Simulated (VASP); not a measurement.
## Nb3Si (space group Pm-3n): computed properties

All values below come from r2SCAN meta-GGA, VASP's PBE PAW potentials (set 64) (plane waves; VASP).

```
Item                                                                                                   Result
----------------------------------  -------------------------------------------------------------------------
space group                                                                                       Pm-3n (223)
cell                                a = 5.093 Å, b = 5.093 Å, c = 5.093 Å, α = 90.00°, β = 90.00°, γ = 90.00°
volume per atom                                                                                 16.52 Å³/atom
band gap (over mesh and band path)                                   none (metal, semimetal or under 0.01 eV)
density                                                                                            7.71 g/cm³
```

```
CELL_PARAMETERS angstrom
      5.09330     0.00000     0.00000
      0.00000     5.09330     0.00000
      0.00000     0.00000     5.09330
ATOMIC_POSITIONS crystal
  Nb 0.00000 0.50000 0.75000
  Nb 0.00000 0.50000 0.25000
  Nb 0.75000 0.00000 0.50000
  Nb 0.25000 0.00000 0.50000
  Nb 0.50000 0.75000 0.00000
  Nb 0.50000 0.25000 0.00000
  Si 0.50000 0.50000 0.50000
  Si 0.00000 0.00000 0.00000
```

The structure comes from a computed database's Nb3Si entry (Pm-3n); how it stands against other phases isn't given here. It was relaxed first. Symmetry was kept, so distortions that lower it aren't found.
